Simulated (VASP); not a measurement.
Ca (fcc) is relaxed at rising pressure, each step from the one before. Symmetry mostly holds the structure type, and other phases were not tried. The mesh follows the cell, and a change of mesh leaves a small step in the series.

Data:

```yaml
crystal:
  lattice:
    - [0.00000, 2.66721, 2.66721]
    - [2.66721, 0.00000, 2.66721]
    - [2.66721, 2.66721, 0.00000]
  atoms:
    - { symbol: Ca, position: [0.00000, 0.00000, 0.00000] }
```

Level of theory: LDA (Ceperley-Alder, Perdew-Zunger), VASP's LDA PAW potentials (set 64) (plane waves; VASP). Run with 500 eV cut-off, 12×12×12 Γ-centred mesh, first-order Methfessel-Paxton smearing of 0.10 eV (at 10 GPa, Gaussian smearing of 0.05 eV), potentials Ca_sv.

```tsv
P (GPa)	V (Å³/atom)	H − H(0) (eV/atom)	space group	k-mesh
0	37.95	0.000	Fm-3m	12×12×12
5	31.37	1.067	Fm-3m	13×13×13
10	27.85	1.990	Fm-3m	9×9×9
20	23.31	3.574	Fm-3m	14×14×14
30	20.39	4.931	Fm-3m	14×14×14
45	17.23	6.683	Fm-3m	15×15×15
```

Pressures at which the relaxation failed are left out.
